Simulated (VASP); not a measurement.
A cell of CdI2 (1T layered) near equilibrium:

```
CELL_PARAMETERS angstrom
      2.16515    -3.75014     0.00000
      2.16515     3.75014     0.00000
      0.00000     0.00000     7.40816
ATOMIC_POSITIONS crystal
  Cd 0.00000 0.00000 0.00000
  I  0.33333 0.66667 0.23190
  I  0.66667 0.33333 0.76810
```

Computed with PBE GGA, VASP's PBE PAW potentials (set 64) (plane waves; VASP).

Without a dispersion term in the relaxation, distances and binding between the weakly bound layers, chains or molecules are unreliable, and so is what depends on them. Unless said otherwise, spin-orbit coupling is left out, though it shifts the bands of the heavy elements here.

```
run               ΔE (meV/atom)   σxx   σyy   σzz  largest shear component, with its sign (GPa)  gap (eV)
----------------  -------------  ----  ----  ----  --------------------------------------------  --------
as it is                    0.0  0.12  0.12  0.19                                          0.00      2.41
after one change           35.0  3.37  3.37  3.14                                          0.00      2.50
```
Stress is in GPa, positive when the cell is compressed; gaps are those on the k-mesh, and 0.00 means metallic.

### Question
Which change was made?
A. isotropic strain of -3.0 %
B. shear strain γ_xz = +0.5 %
C. uniaxial strain of -3.0 % along z with the ions relaxed
D. biaxial strain of +0.5 % in the yz plane

### Answer
A, isotropic strain of -3.0 %

The compound is CdI2 in the 1T layered structure.
